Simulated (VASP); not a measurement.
# From one sheet to two: 1T-HfS2 monolayer

What are the lattice, gap and band positions of 1T-HfS2 monolayer, and what does a second sheet change?

Main program and level: VASP 6.6.1; PBE with D3(BJ); plane waves and PAW (Hf, S), in the first sound run; inputs show where later runs differ.

## Step 1: The starting structure

The cell holds 3 atoms: 1 Hf and 2 S. Its edges and angles: a = 3.640 Å, b = 3.640 Å, c = 22.000 Å, α = 90.0°, β = 90.0°, γ = 120.0°. Vacuum lies along c.

## Step 2: Relaxing the monolayer

The sheet's cell relaxes in its plane with the atoms, while the vacuum is kept.

The input, INCAR:

```
SYSTEM = HfS2
PREC = Normal
ENCUT = 350
EDIFF = 1E-06
NELM = 120
ISMEAR = 0
SIGMA = 0.03
LREAL = .FALSE.
ALGO = Normal
GGA = PE
IVDW = 12
NBANDS = 14
LASPH = .TRUE.
LORBIT = 11
LWAVE = .FALSE.
LCHARG = .FALSE.
KPAR = 4
IBRION = 2
NSW = 50
ISIF = 3
EDIFFG = -0.015
POTIM = 0.4
IDIPOL = 3
LDIPOL = .TRUE.
DIPOL = 0.5 0.5 0.5
LATTICE_CONSTRAINTS = .TRUE. .TRUE. .FALSE.
```

The input, POSCAR:

```
HfS2
1.0
    3.6400000000      0.0000000000      0.0000000000
   -1.8200000000      3.1523324698      0.0000000000
    0.0000000000      0.0000000000     22.0000000000
Hf S
1 2
Direct
    0.0000000000      0.0000000000      0.5000000000
    0.3333333333      0.6666666667      0.4318181818
    0.6666666667      0.3333333333      0.5681818182
```

The input, KPOINTS:

```
Automatic mesh
0
Gamma
12 12 1
0 0 0
```

Potentials, in the order of the species: Hf and S (PBE family, release 64).

On the command line:

```sh
$ mpirun -np 4 vasp_std
```

The program printed:

```text
[banner, memory and clock lines left out]
running    4 mpi-ranks, on    1 nodes
 distrk:  each k-point on    1 cores,    4 groups
 distr:  one band on    1 cores,    1 groups

 POSCAR found type information on POSCAR HfS
 POSCAR found :  2 types and       3 ions
 LDA part: xc-table for (Slater+PW92), standard interpolation
 POSCAR, INCAR and KPOINTS ok, starting setup
 FFT: planning ... GRIDC
 FFT: planning ... GRID_SOFT
 FFT: planning ... GRID
 WAVECAR not read
 entering main loop
       N       E                     dE             d eps       ncg     rms          rms(c)
DAV:   1     0.931690765041E+02    0.93169E+02   -0.40215E+03   540   0.583E+02
DAV:   2    -0.110258165802E+02   -0.10419E+03   -0.95956E+02   918   0.134E+02
DAV:   3    -0.245407657930E+02   -0.13515E+02   -0.13361E+02   730   0.580E+01
DAV:   4    -0.248929002117E+02   -0.35213E+00   -0.35066E+00   732   0.115E+01
DAV:   5    -0.249027835469E+02   -0.98833E-02   -0.98774E-02   744   0.190E+00    0.139E+01
DAV:   6    -0.230913313271E+02    0.18115E+01   -0.33335E+00   664   0.942E+00    0.835E+00
DAV:   7    -0.229261677608E+02    0.16516E+00   -0.59794E-01   718   0.449E+00    0.193E+00
DAV:   8    -0.229199596103E+02    0.62082E-02   -0.55667E-02   736   0.134E+00    0.126E+00
DAV:   9    -0.229176942577E+02    0.22654E-02   -0.22548E-03   742   0.343E-01    0.674E-01
DAV:  10    -0.229164445412E+02    0.12497E-02   -0.10320E-03   750   0.209E-01    0.250E-01
DAV:  11    -0.229159724324E+02    0.47211E-03   -0.46339E-04   750   0.120E-01    0.437E-02
DAV:  12    -0.229158966619E+02    0.75771E-04   -0.64052E-05   770   0.453E-02    0.630E-02
DAV:  13    -0.229160837210E+02   -0.18706E-03   -0.21334E-04   658   0.726E-02    0.350E-02
DAV:  14    -0.229161498583E+02   -0.66137E-04   -0.14365E-05   670   0.251E-02    0.271E-02
DAV:  15    -0.229163196525E+02   -0.16979E-03   -0.14382E-05   646   0.185E-02    0.173E-02
DAV:  16    -0.229164239330E+02   -0.10428E-03   -0.56990E-06   700   0.119E-02    0.793E-03
DAV:  17    -0.229164956177E+02   -0.71685E-04   -0.12595E-06   644   0.612E-03    0.110E-02
DAV:  18    -0.229165109504E+02   -0.15333E-04   -0.63544E-07   614   0.399E-03    0.452E-03
DAV:  19    -0.229165218652E+02   -0.10915E-04   -0.32410E-07   576   0.305E-03    0.327E-03
DAV:  20    -0.229165260899E+02   -0.42246E-05   -0.12558E-07   488   0.179E-03    0.644E-04
DAV:  21    -0.229165270661E+02   -0.97623E-06   -0.41902E-08   560   0.806E-04
   1 F= -.23586802E+02 E0= -.23586802E+02  d E =-.235868E+02
 curvature:   0.00 expect dE= 0.000E+00 dE for cont linesearch  0.000E+00
 trial: gam= 0.00000 g(F)=  0.422E-01 g(S)=  0.931E-01 ort = 0.000E+00 (trialstep = 0.100E+01)
 search vector abs. value=  0.135E+00
 bond charge predicted
       N       E                     dE             d eps       ncg     rms          rms(c)
DAV:   1    -0.230886734606E+02   -0.17215E+00   -0.56389E+00   580   0.142E+01    0.374E+00
DAV:   2    -0.229256042368E+02    0.16307E+00   -0.50538E-01   700   0.504E+00    0.142E+00
DAV:   3    -0.229162912646E+02    0.93130E-02   -0.71587E-02   664   0.146E+00    0.861E-01
DAV:   4    -0.229130438328E+02    0.32474E-02   -0.42240E-03   718   0.453E-01    0.339E-01
DAV:   5    -0.229127977820E+02    0.24605E-03   -0.54341E-04   742   0.153E-01    0.186E-01
DAV:   6    -0.229127165551E+02    0.81227E-04   -0.34813E-04   760   0.113E-01    0.419E-02
DAV:   7    -0.229127336177E+02   -0.17063E-04   -0.26270E-05   694   0.356E-02    0.154E-02
DAV:   8    -0.229127517188E+02   -0.18101E-04   -0.53979E-06   700   0.132E-02    0.870E-03
DAV:   9    -0.229127688235E+02   -0.17105E-04   -0.23104E-06   662   0.819E-03    0.599E-03
DAV:  10    -0.229127974034E+02   -0.28580E-04   -0.24236E-06   658   0.741E-03    0.520E-03
DAV:  11    -0.229128357264E+02   -0.38323E-04   -0.48551E-06   664   0.931E-03    0.788E-03
DAV:  12    -0.229128530228E+02   -0.17296E-04   -0.10118E-06   598   0.413E-03    0.212E-03
DAV:  13    -0.229128609175E+02   -0.78947E-05   -0.33719E-07   586   0.257E-03    0.142E-03
DAV:  14    -0.229128648189E+02   -0.39013E-05   -0.60132E-08   554   0.130E-03    0.765E-04
DAV:  15    -0.229128671450E+02   -0.23261E-05   -0.54951E-08   536   0.867E-04    0.358E-04
DAV:  16    -0.229128675620E+02   -0.41704E-06   -0.12748E-08   566   0.420E-04
   2 F= -.23625224E+02 E0= -.23625224E+02  d E =-.384220E-01
[...]
3 F= -.23635151E+02 E0= -.23635151E+02  d E =-.483491E-01
[...]
4 F= -.23638063E+02 E0= -.23638063E+02  d E =-.291186E-02
 trial-energy change:   -0.002912  1 .order   -0.002915   -0.003401   -0.002429
 step:   3.2861(harm=  3.2861)  dis= 0.02530  next Energy=   -23.641101 (dE=-0.595E-02)
 bond charge predicted
       N       E                     dE             d eps       ncg     rms          rms(c)
DAV:   1    -0.229509233040E+02   -0.10265E-01   -0.75523E-01   574   0.473E+00    0.581E-01
DAV:   2    -0.229493787761E+02    0.15445E-02   -0.41089E-02   738   0.132E+00    0.317E-01
DAV:   3    -0.229488215874E+02    0.55719E-03   -0.13210E-03   688   0.265E-01    0.247E-01
DAV:   4    -0.229484558800E+02    0.36571E-03   -0.52015E-04   736   0.133E-01    0.957E-02
DAV:   5    -0.229483806883E+02    0.75192E-04   -0.14995E-04   732   0.724E-02    0.396E-02
DAV:   6    -0.229483700130E+02    0.10675E-04   -0.11836E-05   722   0.226E-02    0.137E-02
DAV:   7    -0.229483673250E+02    0.26880E-05   -0.38994E-06   748   0.116E-02    0.832E-03
DAV:   8    -0.229483688130E+02   -0.14880E-05   -0.67490E-07   506   0.515E-03    0.196E-03
DAV:   9    -0.229483703719E+02   -0.15589E-05   -0.31523E-07   548   0.362E-03    0.169E-03
DAV:  10    -0.229483718912E+02   -0.15193E-05   -0.11313E-07   536   0.202E-03    0.870E-04
DAV:  11    -0.229483749274E+02   -0.30362E-05   -0.49253E-07   558   0.255E-03    0.201E-03
DAV:  12    -0.229483750636E+02   -0.13622E-06   -0.24801E-08   554   0.893E-04
   5 F= -.23641137E+02 E0= -.23641137E+02  d E =-.598574E-02
 curvature:  -1.69 expect dE=-0.267E-04 dE for cont linesearch -0.104E-05
 trial: gam=-0.01922 g(F)=  0.833E-06 g(S)=  0.150E-04 ort = 0.479E-04 (trialstep = 0.141E+01)
 search vector abs. value=  0.154E-04
 reached required accuracy - stopping structural energy minimisation
```

Elapsed: 71 s, on 4 MPI ranks of AMD EPYC 7R43, shared host; peak memory 0.76 GiB; 4.7 min of CPU time.

Lines that name or quote the potential files are left out of all logs, and their timing lines are given in words.

Parts of OUTCAR (step 2):

```text
ion  position               nearest neighbor table
   1  0.000  0.000  0.500-   2 2.58   3 2.58   3 2.58   2 2.58   3 2.58   2 2.58
   2  0.333  0.667  0.432-   1 2.58   1 2.58   1 2.58
   3  0.667  0.333  0.568-   1 2.58   1 2.58   1 2.58

  LATTYP: Found a hexagonal cell.
 ALAT       =     3.6400000000
 C/A-ratio  =     6.0439560440

 Subroutine GETGRP returns: Found 12 space group operations
 (whereof 12 operations were pure point group operations)

The static configuration has the point symmetry D_3d.

 Found     19 irreducible k-points:

   k-points           NKPTS =     19   k-points in BZ     NKDIM =     19   number of bands    NBANDS=     14

   dimension x,y,z NGX =    18 NGY =   18 NGZ =  108
   dimension x,y,z NGXF=    36 NGYF=   36 NGZF=  216

   ENCUT  =  350.0 eV  25.72 Ry    5.07 a.u.   5.55  5.55 33.56*2*pi/ulx,y,z

   NELECT =      16.0000    total number of electrons

 k-points in reciprocal lattice and weights: Automatic mesh
   0.00000000  0.00000000  0.00000000       0.007
   0.08333333 -0.00000000  0.00000000       0.042
   0.16666667  0.00000000  0.00000000       0.042
   0.25000000  0.00000000  0.00000000       0.042
   0.33333333  0.00000000  0.00000000       0.042
   0.41666667  0.00000000  0.00000000       0.042
   0.50000000  0.00000000  0.00000000       0.021
   0.08333333  0.08333333  0.00000000       0.042
   0.16666667  0.08333333  0.00000000       0.083
[...]
0.33333333  0.25000000  0.00000000       0.083
   0.33333333  0.33333333  0.00000000       0.014

 Edisp (eV)   -0.69741

 dipolmoment           0.000000      0.000000     -0.000000 electrons x Angstroem

 average (electrostatic) potential at core
       1 -45.0507       2 -94.1049       3 -94.1049

 E-fermi :  -3.5638

 k-point     1 :       0.0000    0.0000    0.0000
  band No.  band energies     occupation
    ...
      4      -6.3263      2.00000
      5      -6.3263      2.00000
      6      -4.6776      2.00000
      7      -3.7096      2.00000
      8      -3.7096      2.00000
      9      -1.6662      0.00000
     10      -1.6662      0.00000
     11      -0.9763      0.00000
     12       1.6351      0.00000
     13       2.0018      0.00000
    ...

 k-point     2 :       0.0833   -0.0000    0.0000
  band No.  band energies     occupation
    ...
      4      -6.5190      2.00000
      5      -6.2843      2.00000
      6      -4.4971      2.00000
      7      -4.2324      2.00000
      8      -3.9154      2.00000
      9      -1.6427      0.00000
     10      -1.4077      0.00000
     11      -0.8167      0.00000
     12       1.5456      0.00000
     13       1.8804      0.00000
    ...

 k-point     3 :       0.1667    0.0000    0.0000
  band No.  band energies     occupation
    ...
      4      -6.8541      2.00000
      5      -6.1825      2.00000
      6      -5.2523      2.00000
      7      -4.3026      2.00000
      8      -4.2582      2.00000
      9      -1.8155      0.00000
     10      -0.8802      0.00000
     11      -0.4441      0.00000
     12       1.1869      0.00000
     13       1.9209      0.00000
    ...

 Edisp (eV)   -0.69276

  Total       0.02414     0.02414    -0.01474     0.00000     0.00000    -0.00000
  in kB       0.15647     0.15647    -0.09554     0.00000     0.00000    -0.00000
  external pressure =        0.07 kB  Pullay stress =        0.00 kB

  energy-cutoff  :      350.00
  volume of cell :      247.19
      direct lattice vectors                 reciprocal lattice vectors
     3.601980597 -0.000000000  0.000000000     0.277625038  0.160286890  0.000000000
    -1.800990298  3.119406701  0.000000000     0.000000000  0.320573781  0.000000000
     0.000000000  0.000000000 22.000000000     0.000000000  0.000000000  0.045454545

 POSITION                                       TOTAL-FORCE (eV/Angst)
 -----------------------------------------------------------------------------------
      0.00000      0.00000     11.00000         0.000000      0.000000      0.000000
     -0.00000      2.07960      9.54518        -0.000000      0.000000     -0.003285
      1.80099      1.03980     12.45482        -0.000000      0.000000      0.003285
 -----------------------------------------------------------------------------------
    total drift:                                0.000000      0.000000     -0.000000

  FREE ENERGIE OF THE ION-ELECTRON SYSTEM (eV)
  ---------------------------------------------------
  free  energy   TOTEN  =       -23.6411369254 eV

  energy  without entropy=      -23.6411369254  energy(sigma->0) =      -23.64113693

 reached required accuracy - stopping structural energy minimisation

 vacuum level on the upper side and lower side of the slab         2.505         2.505

 total charge
# of ion       s       p       d       tot
------------------------------------------
    1        0.494   0.658   1.950   3.101
    2        1.342   2.428   0.000   3.770
    3        1.342   2.428   0.000   3.770
--------------------------------------------------
tot          3.178   5.514   1.950  10.642

[... 3 further parts left out ...]
```

The gap is read on the k-mesh alone, so it is an upper bound where the band edges lie off the mesh. The data set Hf keeps the semicore shell frozen, which is cheaper and a little less accurate. The run keeps the 12 symmetry operations of its start, so it cannot find a distortion of lower symmetry.

Step by step:

| step | energy less that of the first step (eV) | largest force (eV/Å) | pressure (GPa) | volume (Å³) |
| --- | --- | --- | --- | --- |
| 1 | 0.0000 | 0.7394 | -1.28 | 252.44 |
| 2 | -0.0384 | 0.0935 | 0.60 | 240.24 |
| 3 | -0.0483 | 0.1792 | -0.03 | 243.91 |
| 4 | -0.0513 | 0.1266 | -0.02 | 244.85 |
| 5 | -0.0543 | 0.0033 | 0.01 | 247.19 |

| cell as run | before | after | change |
| --- | --- | --- | --- |
| a (Å) | 3.640 | 3.602 | -1.0 % |
| b (Å) | 3.640 | 3.602 | -1.0 % |

The atoms that moved most (Å, along periodic axes as changes of fractional coordinates times the final cell, across vacuum about the mean position):

| atom | dx | dy | dz | length |
| --- | --- | --- | --- | --- |
| S2 | 0.000 | 0.000 | 0.045 | 0.045 |
| S3 | 0.000 | 0.000 | -0.045 | 0.045 |

The relaxed structure:

```cif
data_structure
_symmetry_space_group_name_H-M 'P 1'
_symmetry_Int_Tables_number 1
_cell_length_a 3.6020
_cell_length_b 3.6020
_cell_length_c 22.0000
_cell_angle_alpha 90.000
_cell_angle_beta 90.000
_cell_angle_gamma 120.000
_cell_volume 247.19
loop_
_atom_site_label
_atom_site_type_symbol
_atom_site_fract_x
_atom_site_fract_y
_atom_site_fract_z
_atom_site_occupancy
Hf1 Hf 0.00000 0.00000 0.50000 1
S2 S 0.33333 0.66667 0.43387 1
S3 S 0.66667 0.33333 0.56613 1
```

This step gave:

- electronic cycles: 70
- electrons: 16
- free energy (TOTEN): -23.64 eV
- Fermi energy: -3.564 eV
- metallic: no
- dipole moment: 0, 0, 0 e·Å
- gap on the k-mesh: 1.175 eV
- least direct gap on the k-mesh: 2.043 eV

The run ended after 5 ionic steps, 0.054 eV below its first step, once forces and stress met EDIFFG = -0.015.

## Step 3: A second relaxation

The plane waves were chosen for the start cell, so the relaxation is repeated from its end.

Edit INCAR of step 2 so:

```diff
@@ -18,3 +18,3 @@
 IBRION = 2
-NSW = 50
+NSW = 30
 ISIF = 3
```

The input, POSCAR:

```
HfS2
1.0
    3.6019805965      0.0000000000      0.0000000000
   -1.8009902983      3.1194067006      0.0000000000
    0.0000000000      0.0000000000     22.0000000000
Hf S
1 2
Direct
    0.0000000000      0.0000000000      0.5000000000
    0.3333333333      0.6666666667      0.4338716141
    0.6666666667      0.3333333333      0.5661283859
```

KPOINTS is that of step 2.

On the command line:

```sh
$ mpirun -np 4 vasp_std
```

The program printed:

```text
[... set-up lines as in an earlier step ...]
 entering main loop
       N       E                     dE             d eps       ncg     rms          rms(c)
DAV:   1     0.965325854431E+02    0.96533E+02   -0.40642E+03   532   0.585E+02
DAV:   2    -0.111859817349E+02   -0.10772E+03   -0.10030E+03   916   0.138E+02
DAV:   3    -0.244830851092E+02   -0.13297E+02   -0.13181E+02   724   0.581E+01
DAV:   4    -0.248048778164E+02   -0.32179E+00   -0.32054E+00   724   0.110E+01
DAV:   5    -0.248144261230E+02   -0.95483E-02   -0.95397E-02   762   0.188E+00    0.153E+01
DAV:   6    -0.231316826604E+02    0.16827E+01   -0.31362E+00   670   0.906E+00    0.903E+00
DAV:   7    -0.229575412970E+02    0.17414E+00   -0.65494E-01   752   0.465E+00    0.183E+00
DAV:   8    -0.229514220654E+02    0.61192E-02   -0.55758E-02   742   0.142E+00    0.129E+00
DAV:   9    -0.229491422588E+02    0.22798E-02   -0.21876E-03   748   0.344E-01    0.697E-01
DAV:  10    -0.229478010471E+02    0.13412E-02   -0.10799E-03   768   0.215E-01    0.281E-01
DAV:  11    -0.229472650875E+02    0.53596E-03   -0.47463E-04   736   0.120E-01    0.551E-02
DAV:  12    -0.229471607094E+02    0.10438E-03   -0.10485E-04   754   0.568E-02    0.670E-02
DAV:  13    -0.229473929386E+02   -0.23223E-03   -0.21864E-04   640   0.794E-02    0.363E-02
DAV:  14    -0.229475250980E+02   -0.13216E-03   -0.30051E-05   676   0.294E-02    0.369E-02
DAV:  15    -0.229476751373E+02   -0.15004E-03   -0.15600E-05   672   0.269E-02    0.160E-02
DAV:  16    -0.229478015115E+02   -0.12637E-03   -0.11980E-05   688   0.157E-02    0.121E-02
DAV:  17    -0.229478543431E+02   -0.52832E-04   -0.12151E-06   640   0.622E-03    0.728E-03
DAV:  18    -0.229479033502E+02   -0.49007E-04   -0.13246E-06   584   0.485E-03    0.309E-03
DAV:  19    -0.229479127785E+02   -0.94283E-05   -0.12394E-07   578   0.169E-03    0.227E-03
DAV:  20    -0.229479205126E+02   -0.77341E-05   -0.20260E-07   472   0.142E-03    0.165E-03
DAV:  21    -0.229479212649E+02   -0.75230E-06   -0.28864E-08   578   0.728E-04
   1 F= -.23640683E+02 E0= -.23640683E+02  d E =-.236407E+02
 curvature:   0.00 expect dE= 0.000E+00 dE for cont linesearch  0.000E+00
 trial: gam= 0.00000 g(F)=  0.167E-05 g(S)=  0.135E-04 ort = 0.000E+00 (trialstep = 0.100E+01)
 search vector abs. value=  0.152E-04
 reached required accuracy - stopping structural energy minimisation
```

The job ended after 18 s (4 MPI ranks; peak memory 0.66 GiB; 68 s of CPU time).

Parts of OUTCAR (step 3):

```text
  LATTYP: Found a hexagonal cell.
 ALAT       =     3.6019805965
 C/A-ratio  =     6.1077508361

The static configuration has the point symmetry D_3d.

 Found     19 irreducible k-points:

   dimension x,y,z NGX =    16 NGY =   16 NGZ =  108
   dimension x,y,z NGXF=    32 NGYF=   32 NGZF=  216

   ENCUT  =  350.0 eV  25.72 Ry    5.07 a.u.   5.49  5.49 33.56*2*pi/ulx,y,z

   NELECT =      16.0000    total number of electrons

 dipolmoment           0.000000      0.000000      0.000000 electrons x Angstroem

 E-fermi :  -3.5645

 k-point     1 :       0.0000    0.0000    0.0000
  band No.  band energies     occupation
    ...
      4      -6.3270      2.00000
      5      -6.3270      2.00000
      6      -4.6783      2.00000
      7      -3.7103      2.00000
      8      -3.7103      2.00000
      9      -1.6668      0.00000
     10      -1.6667      0.00000
     11      -0.9770      0.00000
     12       1.6309      0.00000
     13       2.0014      0.00000
    ...

 k-point     2 :       0.0833   -0.0000    0.0000
  band No.  band energies     occupation
    ...
      4      -6.5197      2.00000
      5      -6.2850      2.00000
      6      -4.4979      2.00000
      7      -4.2332      2.00000
      8      -3.9162      2.00000
      9      -1.6435      0.00000
     10      -1.4085      0.00000
     11      -0.8175      0.00000
     12       1.5446      0.00000
     13       1.8751      0.00000
    ...

 Edisp (eV)   -0.69276

  Total       0.02292     0.02292    -0.01510    -0.00000    -0.00000     0.00000
  in kB       0.14854     0.14854    -0.09787    -0.00000    -0.00000     0.00000
  external pressure =        0.07 kB  Pullay stress =        0.00 kB

  energy-cutoff  :      350.00
  volume of cell :      247.19
      direct lattice vectors                 reciprocal lattice vectors
     3.601980596  0.000000000  0.000000000     0.277625038  0.160286890  0.000000000
    -1.800990298  3.119406701  0.000000000     0.000000000  0.320573781  0.000000000
     0.000000000  0.000000000 22.000000000     0.000000000  0.000000000  0.045454545

 POSITION                                       TOTAL-FORCE (eV/Angst)
 -----------------------------------------------------------------------------------
      0.00000      0.00000     11.00000        -0.000000      0.000000      0.000000
     -0.00000      2.07960      9.54518        -0.000000     -0.000000     -0.004652
      1.80099      1.03980     12.45482         0.000000      0.000000      0.004652
 -----------------------------------------------------------------------------------
    total drift:                                0.000000      0.000000     -0.000000

  FREE ENERGIE OF THE ION-ELECTRON SYSTEM (eV)
  ---------------------------------------------------
  free  energy   TOTEN  =       -23.6406831267 eV

  energy  without entropy=      -23.6406831267  energy(sigma->0) =      -23.64068313

 vacuum level on the upper side and lower side of the slab         2.509         2.509

 total charge
# of ion       s       p       d       tot
------------------------------------------
    1        0.494   0.658   1.951   3.102
    2        1.342   2.428   0.000   3.770
    3        1.342   2.428   0.000   3.770
--------------------------------------------------
tot          3.178   5.514   1.951  10.643

[... 4 parts as in an earlier step ...]

[... 6 further parts left out ...]
```

Little changed from the start: no atom moved by 0.005 Å and no cell edge by 0.1 %.

Numbers from this step:

```yaml
electronic_cycles: 21
gap_on_the_k_mesh: 1.176 eV
```

The start already met the threshold, so nothing moved.

[end of part 1 of 8]

[Lines on the potential files, build, host, timing and source positions are cut from VASP's logs without a mark.]

[Logs are printed without paths, hosts, clocks, repeated set-up lines and the standing remarks that a program may print on its own settings, such as how far it seeks lower states.]

[Hosts, paths, dates, database ids (printed as entryN), source tags and the programs' standing remarks are cut or masked in the printed files.]

[Runs that stopped without an error message from VASP are left out.]

[In band tables of VASP the shares of atoms and orbitals are scaled to a sum of 1 inside the atoms' spheres.]
